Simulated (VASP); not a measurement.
These are PBE GGA with D3 dispersion (zero damping), VASP's PBE PAW potentials (set 64) (plane waves; VASP) values and carry that method's errors.

The input files of a VASP run:

### KPOINTS
```
Regular mesh
0
Gamma
 7 7 7
0 0 0
```

### INCAR
```
# general
SYSTEM = KCl
PREC   = Accurate
ENCUT  = 520
LREAL  = .FALSE.   # projection in real space or not
LASPH  = .TRUE.   # aspherical one-centre terms

# electronic loop
EDIFF  = 1E-7   # SCF stop (eV)
NELM   = 100   # most electronic steps
ALGO   = Normal

# smearing
ISMEAR = 0
SIGMA  = 0.05   # width (eV)

# functional
GGA    = PE
IVDW   = 11

# ions
ISIF   = 2   # forces and stress, cell fixed

# output
LWAVE  = .FALSE.
LCHARG = .FALSE.
```

**POSCAR**
```
KCl
4.4686020
  0.0000000000   0.7071067407   0.7071067407
  0.7071067407   0.0000000000   0.7071067407
  0.7071067407   0.7071067407   0.0000000000
K Cl
1 1
Cartesian
  0.0000000000   0.0000000000   0.0000000000
  0.7071067407   0.7071067407   0.7071067407
```

POTCAR, in this order: K_sv Cl (PBE.64 set). Program: vasp_std.

What VASP printed:

File OUTCAR:
```
 ion  position               nearest neighbor table
   1  0.000  0.000  0.000-   2 3.16   2 3.16   2 3.16   2 3.16   2 3.16   2 3.16
   2  0.500  0.500  0.500-   1 3.16   1 3.16   1 3.16   1 3.16   1 3.16   1 3.16
  LATTYP: Found a face centered cubic cell.
 ALAT       =     6.3195571910
 Subroutine PRICEL returns:
 Original cell was already a primitive cell.
 Subroutine GETGRP returns: Found 48 space group operations
The static configuration has the point symmetry O_h .
The dynamic configuration has the point symmetry O_h .
 Subroutine INISYM returns: Found 48 space group operations
 Subroutine IBZKPT returns following result:
 Found     20 irreducible k-points:

 Following reciprocal coordinates:
            Coordinates               Weight
  0.000000  0.000000  0.000000      1.000000
  0.142857  0.000000  0.000000      8.000000
  0.285714  0.000000  0.000000      8.000000
  0.428571  0.000000  0.000000      8.000000
  0.142857  0.142857  0.000000      6.000000
  0.285714  0.142857  0.000000     24.000000
  0.428571  0.142857  0.000000     24.000000
 -0.428571  0.142857  0.000000     24.000000
 -0.285714  0.142857  0.000000     24.000000
 -0.142857  0.142857  0.000000     12.000000
  0.285714  0.285714  0.000000      6.000000
  0.428571  0.285714  0.000000     24.000000
 -0.428571  0.285714  0.000000     24.000000
 -0.285714  0.285714  0.000000     12.000000
  0.428571  0.428571  0.000000      6.000000
 -0.428571  0.428571  0.000000     12.000000
  0.428571  0.285714  0.142857     24.000000
 -0.428571  0.285714  0.142857     48.000000
 -0.428571  0.428571  0.142857     24.000000
 -0.285714  0.428571  0.142857     24.000000
   k-points           NKPTS =     20   k-points in BZ     NKDIM =     20   number of bands    NBANDS=     12
   number of dos      NEDOS =    301   number of ions     NIONS =      2
   total plane-waves  NPLWV =  46656
   dimension x,y,z NGX =    36 NGY =   36 NGZ =   36
   dimension x,y,z NGXF=    72 NGYF=   72 NGZF=   72
   ions per type =               1   1
   PREC   = accura    normal or accurate (medium, high low for compatibility)
   ISTART =      0    job   : 0-new  1-cont  2-samecut
   ICHARG =      2    charge: 1-file 2-atom 10-const
   ISPIN  =      1    spin polarized calculation?
   LNONCOLLINEAR =      F non collinear calculations
   LSORBIT =      F    spin-orbit coupling
   INIWAV =      1    electr: 0-lowe 1-rand  2-diag
   ENCUT  =  520.0 eV  38.22 Ry    6.18 a.u.   8.31  8.31  8.31*2*pi/ulx,y,z
   NELM   =    100;   NELMIN=  2; NELMDL= -5     # of ELM steps
   EDIFF  = 0.1E-06   stopping-criterion for ELM
   LREAL  =      F    real-space projection
   NLSPLINE    = F    spline interpolate recip. space projectors
   LMAXMIX     =    2 max onsite mixed and CHGCAR
   VOSKOWN=      0    Vosko Wilk Nusair interpolation
   EDIFFG = 0.1E-05   stopping-criterion for IOM
   NSW    =      0    number of steps for IOM
   NBLOCK =      1;   KBLOCK =      1    inner block; outer block
   IBRION =     -1    ionic relax: 0-MD 1-quasi-New 2-CG
   NFREE  =      0    steps in history (QN), initial steepest desc. (CG)
   ISIF   =      2    stress and relaxation
   ISYM   =      2    0-nonsym 1-usesym 2-fastsym
   TEIN   =    0.0    initial temperature
   TEBEG  =    0.0;   TEEND  =   0.0 temperature during run
   SMASS  =  -3.00    Nose mass-parameter (am)
   PSTRESS=    0.0 pullay stress
   NELECT =      16.0000    total number of electrons
   EFERMI =   0.00;   METHOD = LEGACY
   ISMEAR =     0;   SIGMA  =   0.05  broadening in eV -4-tet -1-fermi 0-gaus
   IALGO  =     38    algorithm
   LDIAG  =      T    sub-space diagonalisation (order eigenvalues)
   IMIX   =      4    mixing-type and parameters
     AMIX     =   0.40;   BMIX     =  1.00
     AMIX_MAG =   1.60;   BMIX_MAG =  1.00
...
```

File OSZICAR:
```
       N       E                     dE             d eps       ncg     rms          rms(c)
DAV:   1     0.105140555626E+03    0.10514E+03   -0.70848E+03   480   0.118E+03
DAV:   2    -0.814146023883E+00   -0.10595E+03   -0.99443E+02   624   0.276E+02
DAV:   3    -0.690334848341E+01   -0.60892E+01   -0.60620E+01   612   0.624E+01
DAV:   4    -0.710117405243E+01   -0.19783E+00   -0.19758E+00   864   0.103E+01
DAV:   5    -0.710222886528E+01   -0.10548E-02   -0.10548E-02   624   0.764E-01    0.327E+00
DAV:   6    -0.680864431198E+01    0.29358E+00   -0.55861E-01   584   0.407E+00    0.268E+00
DAV:   7    -0.679311707260E+01    0.15527E-01   -0.13614E-01   604   0.224E+00    0.156E+00
DAV:   8    -0.680583226960E+01   -0.12715E-01   -0.21109E-02   660   0.125E+00    0.187E-01
DAV:   9    -0.680664160800E+01   -0.80934E-03   -0.13118E-03   632   0.248E-01    0.103E-01
DAV:  10    -0.680733918261E+01   -0.69757E-03   -0.69698E-04   556   0.211E-01    0.102E-02
DAV:  11    -0.680735154191E+01   -0.12359E-04   -0.19397E-05   688   0.327E-02    0.542E-03
DAV:  12    -0.680735518863E+01   -0.36467E-05   -0.50389E-06   576   0.176E-02    0.245E-03
DAV:  13    -0.680735531542E+01   -0.12679E-06   -0.50413E-07   648   0.546E-03    0.638E-04
DAV:  14    -0.680735540328E+01   -0.87860E-07   -0.69036E-08   464   0.223E-03
   1 F= -.71768418E+01 E0= -.71768418E+01  d E =-.216357E-13
```

**OUTCAR**
```
------------------------ aborting loop because EDIFF is reached ----------------------------------------
 Edisp (eV)   -0.36949
  FORCE on cell =-STRESS in cart. coord.  units (eV):
  Direction    XX          YY          ZZ          XY          YZ          ZX
  --------------------------------------------------------------------------------------
  Total       0.20235     0.20235     0.20235     0.00000     0.00000     0.00000
  in kB       5.13832     5.13832     5.13832     0.00000     0.00000     0.00000
  external pressure =        5.14 kB  Pullay stress =        0.00 kB
  volume of cell :       63.10
      direct lattice vectors                 reciprocal lattice vectors
     0.000000000  3.159778596  3.159778596    -0.158238935  0.158238935  0.158238935
     3.159778596  0.000000000  3.159778596     0.158238935 -0.158238935  0.158238935
     3.159778596  3.159778596  0.000000000     0.158238935  0.158238935 -0.158238935
  FREE ENERGIE OF THE ION-ELECTRON SYSTEM (eV)
  ---------------------------------------------------
  free  energy   TOTEN  =        -7.1768418154 eV

  energy  without entropy=       -7.1768418154  energy(sigma->0) =       -7.17684182
```
(Selected blocks of OUTCAR.)

The compound is KCl in the rock salt structure. This cell is one point of a volume scan, at 0.97 of the reference volume.
